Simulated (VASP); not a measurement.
OSZICAR of a VASP run on VN (rock salt):

OSZICAR:
```
       N       E                     dE             d eps       ncg     rms          rms(c)
DAV:   1     0.147959735551E+03    0.14796E+03   -0.10138E+04  2712   0.160E+03
DAV:   2    -0.181370686438E+02   -0.16610E+03   -0.16066E+03  2894   0.431E+02
DAV:   3    -0.256372548920E+02   -0.75002E+01   -0.74152E+01  2888   0.937E+01
DAV:   4    -0.257482950730E+02   -0.11104E+00   -0.11098E+00  3125   0.110E+01
DAV:   5    -0.257496807230E+02   -0.13856E-02   -0.13856E-02  3015   0.108E+00    0.329E+01
DAV:   6    -0.215872242850E+02    0.41625E+01   -0.30917E+01  3437   0.737E+01    0.942E+00
DAV:   7    -0.207020720773E+02    0.88515E+00   -0.72946E+00  3153   0.351E+01    0.105E+01
DAV:   8    -0.206184223171E+02    0.83650E-01   -0.10332E+00  2885   0.157E+01    0.272E+00
DAV:   9    -0.205592751318E+02    0.59147E-01   -0.15550E-01  3103   0.614E+00    0.355E-01
DAV:  10    -0.205591461237E+02    0.12901E-03   -0.84417E-03  2794   0.111E+00    0.273E-01
DAV:  11    -0.205589437783E+02    0.20235E-03   -0.50618E-04  2809   0.331E-01    0.421E-02
DAV:  12    -0.205589456062E+02   -0.18279E-05   -0.22689E-05  2789   0.520E-02    0.260E-02
DAV:  13    -0.205589439582E+02    0.16480E-05   -0.40653E-06  2370   0.279E-02    0.310E-03
DAV:  14    -0.205589439146E+02    0.43640E-07   -0.12943E-07  1357   0.449E-03
   1 F= -.20558944E+02 E0= -.20558996E+02  d E =-.205589E+02
```

Problem. Which electronic solver shows in the log?

Solution. It is blocked Davidson (ALGO = Normal, or the opening steps of other solvers). The INCAR had ALGO = Normal.

Problem. How was spin treated?

Solution. Without spin polarisation: there is no mag entry.

Problem. Can the final energy be trusted as converged?

Solution. The run converged. It stopped with EDIFF = 1E-6, NELM = 100, NSW = 60 and EDIFFG = -0.01 after 1 ionic step (PBEsol GGA, plane waves, VASP's PBE PAW potentials (set 64)).

The compound is VN in the rock salt structure, which distorts at low temperature. It was relaxed first. The start is the result of an earlier pass. The run is not spin-polarised, so no magnetic state was tried. VASP warned that the highest band is occupied, so more bands are needed.
